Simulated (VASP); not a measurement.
Consider the following.

```
CELL_PARAMETERS angstrom
      0.00000     2.81577     2.81577
      2.81577     0.00000     2.81577
      2.81577     2.81577     0.00000
ATOMIC_POSITIONS crystal
  Sn 0.00000 0.00000 0.00000
  Te 0.50000 0.50000 0.50000
```

Method: LDA (Ceperley-Alder, Perdew-Zunger), VASP's LDA PAW potentials (set 64) (plane waves; VASP). Settings: 500 eV cut-off, 11×11×11 Γ-centred mesh, first-order Methfessel-Paxton smearing of 0.10 eV, potentials Sn_d Te.

Energy and stress use the plane-wave basis of the starting cell.

### Question
The ions, cell shape and volume at an external pressure of 45.0 GPa are relaxed. Predict the relaxed structure.

### Answer

```
CELL_PARAMETERS angstrom
      0.00000     2.74361     2.74361
      2.74361     0.00000     2.74361
      2.74361     2.74361     0.00000
ATOMIC_POSITIONS crystal
  Sn 0.00000 0.00000 0.00000
  Te 0.50000 0.50000 0.50000
```
Space group Fm-3m (225), at a tolerance of 0.03 Å.

### Question
How do energy and volume change from the first to the last step?

### Answer
The energy (σ→0) changes by +388.3 meV/atom and the volume by -7.5 %, in 5 ionic steps.

```csv
step,E(σ→0) (eV),max force (eV/Å),pressure (GPa),volume (Å³)
1,-7.6759,0.000,30.04,44.65
2,-2.5197,0.000,129.59,32.49
3,-6.9814,0.000,43.42,41.60
4,-6.9181,0.000,44.64,41.37
5,-6.8992,0.000,45.00,41.30
```

The compound is SnTe in the rock salt structure, which distorts at low temperature. This run relaxes it under an external pressure of 45 GPa, where the rock salt cell is hypothetical: SnTe turns into other structures at much lower pressures. Symmetry was kept, so distortions that lower it aren't found.
